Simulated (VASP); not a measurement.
# TiSeS in VASP: a series of runs, part 2 of 2

VASP 6.6.1. Earlier steps stand in the parts before.

### Step 4. Single point, PBE+D3(BJ)

This run uses another cell than the first one, of 108.07 Å³/atom, 0.996 times its volume.

File INCAR:

```
ALGO = Fast ; DIPOL = 0.5 0.5 0.500
EDIFF = 1E-6 ; ENCUT = 520
GGA = PE ; IDIPOL = 3
ISIF = 2 ; ISMEAR = 0
IVDW = 12 ; LASPH = True
LCHARG = False ; LDIPOL = True
LREAL = False ; LWAVE = False
NBANDS = 19 ; NELM = 100
PREC = Accurate ; SIGMA = 0.1
```

File KPOINTS:

```
k-points
0
Gamma
  6 6 1
```

File POSCAR:

```
TiSeS
1.0
    3.4202897947      0.0000000000      0.0000000000
   -1.7101448974      2.9620578505      0.0000000000
    0.0000000000      0.0000000000     32.0000000000
Ti S Se
1 1 1
Direct
    0.0000000000      0.0000000000      0.5029365624
    0.3333333333      0.6666666667      0.5454187974
    0.6666666667      0.3333333333      0.4516446402
```

Potentials or basis: VASP PAW PBE potentials, release 64 (Ti_sv, S, Se).

Launch:

```sh
cat potpaw_PBE.64/Ti_sv/POTCAR potpaw_PBE.64/S/POTCAR potpaw_PBE.64/Se/POTCAR > POTCAR
mpirun -np 1 vasp_std > vasp.out
```

OUTCAR:

```text
EDIFF = 1E-6
   ENCUT = 520
   GGA = PE
   ISIF = 2
   ISMEAR = 0
   IVDW = 12
   LASPH = True
   LREAL = False
   NELM = 100
   PREC = Accurate
 IVDW          = 12

 ion  position               nearest neighbor table
   1  0.000  0.000  0.503-   2 2.40   2 2.40   2 2.40   3 2.57   3 2.57   3 2.57
   2  0.333  0.667  0.545-   1 2.40   1 2.40   1 2.40
   3  0.667  0.333  0.452-   1 2.57   1 2.57   1 2.57

  LATTYP: Found a hexagonal cell.
 ALAT       =     3.4202897947
 C/A-ratio  =     9.3559323685

  Lattice vectors:

 A1 = (   3.4202897947,   0.0000000000,   0.0000000000)
 A2 = (  -1.7101448974,   2.9620578505,   0.0000000000)
 A3 = (   0.0000000000,   0.0000000000,  32.0000000000)

Analysis of symmetry for initial positions (statically):
=====================================================================
 Subroutine PRICEL returns:
 Original cell was already a primitive cell.

 Routine SETGRP: Setting up the symmetry group for a
 hexagonal supercell.

 Subroutine GETGRP returns: Found  6 space group operations
 (whereof  6 operations were pure point group operations)
 out of a pool of 24 trial point group operations.

The static configuration has the point symmetry C_3v.

Analysis of symmetry for dynamics (positions and initial velocities):
=====================================================================
 Subroutine PRICEL returns:
 Original cell was already a primitive cell.

 Routine SETGRP: Setting up the symmetry group for a
 hexagonal supercell.

 Subroutine GETGRP returns: Found  6 space group operations
 (whereof  6 operations were pure point group operations)
 out of a pool of 24 trial point group operations.

The dynamic configuration has the point symmetry C_3v.

 Subroutine INISYM returns: Found  6 space group operations
 (whereof  6 operations are pure point group operations),
 and found     1 'primitive' translations

----------------------------------------------------------------------------------------

                                     Primitive cell
[... 103 lines left out ...]
   IVDW    =    12    specifies the selected vdW correction
   LEPSILON=     F    determine dielectric tensor
   LRPA    =     F    only Hartree local field effects (RPA)
 non-spin polarized calculation
 RMM-DIIS sequential band-by-band and
 Gauss-broadening in eV      SIGMA  =   0.10
  energy-cutoff  :      520.00
  volume of cell :      324.20
 maximum number of plane-waves:      8777
 NGX is ok and might be reduce to    28
   NGX = 13   NGY = 13   NGZ =119

 dipolmoment           0.000000      0.000000     -0.001507 electrons x Angstroem

 number of electron      23.9999998 magnetization

 dipolmoment           0.000000      0.000000      0.005736 electrons x Angstroem

 Free energy of the ion-electron system (eV)
  ---------------------------------------------------
  ext. energy  EPLUGINS =         0.00000000
  ---------------------------------------------------
  free energy    TOTEN  =       -19.07927099 eV

  energy without entropy =      -19.07334979  energy(sigma->0) =      -19.07631039

 E-fermi :  -3.4249     XC(G=0):  -2.2309

 val. band max:       -3.4455636112   @ k =   0.5000  -0.0000   0.0000
 cond. band min:      -3.2873058858   @ k =   0.3333  -0.0000   0.0000
 fundamental gap:      0.1582577254
 Fermi energy:        -3.4248925166

 k-point     1 :       0.0000    0.0000    0.0000
  band No.  band energies     occupation
      1     -61.0220      2.00000
      2     -37.2492      2.00000
      3     -37.2219      2.00000
      4     -37.2219      2.00000
      5     -17.2098      2.00000
      6     -16.1627      2.00000
[... 131 lines left out ...]
      6     -15.4023      2.00000
[... 11 lines left out ...]
     18       3.6767      0.00000
     19       4.2966      0.00000

------------------------ aborting loop because EDIFF is reached ----------------------------------------

 vacuum level on the upper side and lower side of the slab       (xc-potential included)         0.043        -0.057

 Edisp (eV)   -0.87870

 E8    (eV) :    -0.3950

  FORCE on cell =-STRESS in cart. coord.  units (eV):
  Direction    XX          YY          ZZ          XY          YZ          ZX
  --------------------------------------------------------------------------------------
  -------------------------------------------------------------------------------------
  Total      -0.01840    -0.01840     0.00197     0.00000     0.00000    -0.00000
  in kB      -0.09095    -0.09095     0.00975     0.00000     0.00000    -0.00000
  external pressure =       -0.06 kB  Pullay stress =        0.00 kB

 VOLUME and BASIS-vectors are now :
 -----------------------------------------------------------------------------
  energy-cutoff  :      520.00
  volume of cell :      324.20
      direct lattice vectors                 reciprocal lattice vectors
     3.420289795  0.000000000  0.000000000     0.292372887  0.168801565  0.000000000
    -1.710144897  2.962057850  0.000000000     0.000000000  0.337603129  0.000000000
     0.000000000  0.000000000 32.000000000     0.000000000  0.000000000  0.031250000

 POSITION                                       TOTAL-FORCE (eV/Angst)
 -----------------------------------------------------------------------------------
      0.00000      0.00000     16.09397        -0.000000     -0.000000      0.003229
     -0.00000      1.97471     17.45340        -0.000000      0.000000      0.011698
      1.71014      0.98735     14.45263         0.000000     -0.000000     -0.014927
 -----------------------------------------------------------------------------------
    total drift:                                0.000000     -0.000000     -0.001532

  FREE ENERGIE OF THE ION-ELECTRON SYSTEM (eV)
  ---------------------------------------------------
  free  energy   TOTEN  =       -19.9579700153 eV

  energy  without entropy=      -19.9520488140  energy(sigma->0) =      -19.95500941

 vacuum level on the upper side and lower side of the slab         2.036         1.933
```

OSZICAR:

```text
N       E                     dE             d eps       ncg     rms          rms(c)
DAV:   1     0.180016916799E+03    0.18002E+03   -0.10273E+04   322   0.922E+02
DAV:   2     0.469740967730E+01   -0.17532E+03   -0.17079E+03   374   0.229E+02
DAV:   3    -0.210934409864E+02   -0.25791E+02   -0.25493E+02   451   0.851E+01
[... 20 lines left out ...]
RMM:  24    -0.190792629413E+02   -0.39272E-05   -0.36060E-05   323   0.204E-02    0.166E-02
RMM:  25    -0.190792661646E+02   -0.32233E-05   -0.26973E-05   290   0.163E-02    0.166E-02
RMM:  26    -0.190792689828E+02   -0.28182E-05   -0.15201E-05   306   0.149E-02    0.141E-02
RMM:  27    -0.190792704391E+02   -0.14563E-05   -0.11273E-05   269   0.125E-02    0.122E-02
RMM:  28    -0.190792709913E+02   -0.55215E-06   -0.61699E-06   258   0.113E-02
   1 F= -.19957970E+02 E0= -.19955009E+02  d E =-.592120E-02
```

stdout:

```text
POSCAR found type information on POSCAR TiS Se
 POSCAR found :  3 types and       3 ions
 scaLAPACK will be used
 LDA part: xc-table for (Slater+PW92), standard interpolation
 POSCAR, INCAR and KPOINTS ok, starting setup
 FFT: planning ... GRIDC
 FFT: planning ... GRID_SOFT
 FFT: planning ... GRID
 WAVECAR not read
 entering main loop
```

Wall time 2.2 min (1 thread of Intel Xeon Platinum 8259CL at 2.50GHz (Skylake/Cascade Lake), shared host); peak memory 0.47 GiB.

Results:

```
Free energy                : -19.9580 eV
Largest force              : 0.015 eV/Å
Band gap on the k mesh     : none (metal or under the smearing width)
Dispersion energy per atom : -0.293 eV
```

Forces in eV/Å, atoms in the order of the input:
```
Ti   0.000  0.000  0.003
S    0.000  0.000  0.012
Se   0.000  0.000 -0.015
```

### Step 5. Single point, PBE+D3(BJ)

This run uses another cell than the first one, of 126.06 Å³/atom, 1.162 times its volume.

File INCAR:

```
SYSTEM = TiSeS
PREC = Accurate ; ENCUT = 520
EDIFF = 1E-7 ; ISMEAR = 0
SIGMA = 0.1 ; LREAL = .FALSE.
LASPH = .TRUE. ; NELM = 100
ALGO = Normal ; ISIF = 2
LWAVE = .FALSE. ; LCHARG = .TRUE.
LDIPOL = .TRUE. ; IDIPOL = 3
DIPOL = 0.5 0.5 0.500 ; GGA = PE
IVDW = 12 ; LELF = .TRUE.
LVHAR = .TRUE. ; LVACPOTAV = .TRUE.
NBANDS = 19
```

File KPOINTS:

```
Automatic mesh
0
G
  6 6 1
  0 0 0
```

File POSCAR:

```
TiSeS
1.0
    3.6941136000      0.0000000000      0.0000000000
   -1.8470568000      3.1991962221      0.0000000000
    0.0000000000      0.0000000000     32.0000000000
Ti S Se
1 1 1
Direct
    0.0000000000      0.0000000000      0.5000000000
    0.3333333333      0.6666666667      0.5489563017
    0.6666666667      0.3333333333      0.4510436983
```

Potentials or basis: VASP PAW PBE potentials, release 64 (Ti_sv, S, Se).

Launch:

```sh
cat potpaw_PBE.64/Ti_sv/POTCAR potpaw_PBE.64/S/POTCAR potpaw_PBE.64/Se/POTCAR > POTCAR
mpirun -np 1 vasp_std > vasp.out
```

OUTCAR:

```text
SYSTEM = TiSeS
   PREC = Accurate
   ENCUT = 520
   EDIFF = 1E-7
   ISMEAR = 0
   LREAL = .FALSE.
   LASPH = .TRUE.
   NELM = 100
   ISIF = 2
   GGA = PE
   IVDW = 12
 IVDW          = 12

 ion  position               nearest neighbor table
   1  0.000  0.000  0.500-   2 2.65   3 2.65   3 2.65   2 2.65   3 2.65   2 2.65
   2  0.333  0.667  0.549-   1 2.65   1 2.65   1 2.65
   3  0.667  0.333  0.451-   1 2.65   1 2.65   1 2.65

  LATTYP: Found a hexagonal cell.
 ALAT       =     3.6941136000
 C/A-ratio  =     8.6624298722

  Lattice vectors:

[... 335 lines left out ...]
  --------------------------------------------------------------------------------------
  -------------------------------------------------------------------------------------
  Total      -5.66313    -5.66313    -4.71436    -0.00000     0.00000     0.00000
  in kB     -23.99199   -23.99199   -19.97249    -0.00000     0.00000     0.00000
  external pressure =      -22.65 kB  Pullay stress =        0.00 kB

 VOLUME and BASIS-vectors are now :
 -----------------------------------------------------------------------------
  energy-cutoff  :      520.00
  volume of cell :      378.18
      direct lattice vectors                 reciprocal lattice vectors
     3.694113600  0.000000000  0.000000000     0.270700934  0.156289257  0.000000000
    -1.847056800  3.199196222  0.000000000     0.000000000  0.312578514  0.000000000
     0.000000000  0.000000000 32.000000000     0.000000000  0.000000000  0.031250000

 POSITION                                       TOTAL-FORCE (eV/Angst)
 -----------------------------------------------------------------------------------
      0.00000      0.00000     16.00000        -0.000000      0.000000      1.316174
     -0.00000      2.13280     17.56660         0.000000      0.000000     -2.158156
      1.84706      1.06640     14.43340        -0.000000     -0.000000      0.841982
 -----------------------------------------------------------------------------------
    total drift:                               -0.000000     -0.000000     -0.000073

  FREE ENERGIE OF THE ION-ELECTRON SYSTEM (eV)
  ---------------------------------------------------
  free  energy   TOTEN  =       -19.2518919059 eV

  energy  without entropy=      -19.2435345188  energy(sigma->0) =      -19.24771321

 vacuum level on the upper side and lower side of the slab         2.107         1.432
```

stdout:

```text
POSCAR found type information on POSCAR TiS Se
 POSCAR found :  3 types and       3 ions
 scaLAPACK will be used
 LDA part: xc-table for (Slater+PW92), standard interpolation
 POSCAR, INCAR and KPOINTS ok, starting setup
 FFT: planning ... GRIDC
 FFT: planning ... GRID_SOFT
 FFT: planning ... GRID
 WAVECAR not read
 entering main loop
 -----------------------------------------------------------------------------
|                                                                             |
|           W    W    AA    RRRRR   N    N  II  N    N   GGGG   !!!           |
|           W    W   A  A   R    R  NN   N  II  NN   N  G    G  !!!           |
|           W    W  A    A  R    R  N N  N  II  N N  N  G       !!!           |
|           W WW W  AAAAAA  RRRRR   N  N N  II  N  N N  G  GGG   !            |
|           WW  WW  A    A  R   R   N   NN  II  N   NN  G    G                |
|           W    W  A    A  R    R  N    N  II  N    N   GGGG   !!!           |
|                                                                             |
|     Did not find any points to average over, which means that no vacuum     |
|     field-free region was found. Please increase the size of  your cell     |
|     in the dimension of the dipole correction to obtain accurate            |
|     workfunction values.                                                    |
|                                                                             |
 -----------------------------------------------------------------------------
```

Wall time 1.9 min (1 thread of Intel Xeon Platinum 8259CL at 2.50GHz (Skylake/Cascade Lake), shared host); peak memory 0.47 GiB.

Results:

```
Free energy                     : -19.2519 eV
Largest force                   : 2.158 eV/Å
Band gap on the k mesh          : none (metal or under the smearing width)
Dispersion energy per atom      : -0.246 eV
Work function of the upper face : 6.13 eV
Work function of the lower face : 5.45 eV
```

Forces on the atoms (eV/Å):
```
Ti   0.000  0.000  1.316
S    0.000  0.000 -2.158
Se   0.000  0.000  0.842
```

### Step 6. Single point, PBE+D3(BJ)

File INCAR:

```
SYSTEM = TiSeS
PREC = Accurate
ENCUT = 520
EDIFF = 1E-7
ISMEAR = 0
SIGMA = 0.1
LREAL = .FALSE.
LASPH = .TRUE.
NELM = 100
ALGO = Fast
ISIF = 2
LWAVE = .FALSE.
LCHARG = .FALSE.
LDIPOL = .TRUE.
IDIPOL = 3
DIPOL = 0.5 0.5 0.501
GGA = PE
IVDW = 12
NBANDS = 33
```

File KPOINTS:

```
regular mesh
0
G
  15 15 1
  0 0 0
```

File POSCAR:

```
TiSeS
1.0
    3.4270804683      0.0000000000      0.0000000000
   -1.7135402342      2.9679387463      0.0000000000
    0.0000000000      0.0000000000     44.5607349599
Ti S Se
2 2 2
Direct
    0.0000000000      0.0000000000      0.4363579580
    0.6666666667      0.3333333333      0.5698412552
    0.3333333333      0.6666666667      0.4667799894
    0.3333333333      0.6666666667      0.6002993937
    0.6666666667      0.3333333333      0.3997096819
    0.0000000000      0.0000000000      0.5333306966
```

Potentials or basis: VASP PAW PBE potentials, release 64 (Ti_sv, S, Se).

Launch:

```sh
cat potpaw_PBE.64/Ti_sv/POTCAR potpaw_PBE.64/S/POTCAR potpaw_PBE.64/Se/POTCAR > POTCAR
mpirun -np 1 vasp_std > vasp.out
```

It took 31 min on 1 thread of Intel Xeon Platinum 8259CL at 2.50GHz (Skylake/Cascade Lake), shared host; peak memory 0.81 GiB.

The run converged. Its results:

| Property | Result |
| --- | --- |
| Free energy | -40.2157 eV |
| Largest force | 0.014 eV/Å |
| Band gap on the k mesh | none (metal or under the smearing width) |
| Dispersion energy per atom | -0.348 eV |

Forces on the atoms (eV/Å):
```
Ti   0.000  0.000  0.010
Ti   0.000  0.000 -0.003
S    0.000  0.000  0.009
S    0.000  0.000  0.011
Se   0.000  0.000 -0.014
Se   0.000  0.000 -0.013
```

Levels at points of the mesh, in eV from the Fermi level:
```tsv
k point	band 20	band 21	band 22	band 23	band 24	band 25	band 26	band 27	band 28	band 29
(0.00, 0.00, 0.00)	-0.97	0.39	0.39	0.45	0.45	0.47	0.47	0.50	0.50	0.92
```

### Step 7. Summary

```csv
cell,k mesh,gap on the mesh (eV),largest force (eV/Å)
"P3m1, 108.49 Å³/atom",15 × 15 × 1,none,0.02
"P3m1, 108.07 Å³/atom",15 × 15 × 1,none,0.01
"P3m1, 108.07 Å³/atom",6 × 6 × 1,none,0.01
"P3m1, 126.06 Å³/atom",6 × 6 × 1,none,2.16
"P3m1, 75.54 Å³/atom",15 × 15 × 1,none,0.01
```

Alike in all rows: task single point; level PBE+D3(BJ); potentials or basis VASP PAW PBE potentials, release 64 (Ti_sv, S, Se); no spin polarisation; cutoff (eV) 520; smearing gaussian 0.1 eV.

Every run on the cell as given and a fine mesh finds a metal.

Total energies depend on the potentials used, so only differences within one code and one set of settings carry meaning.
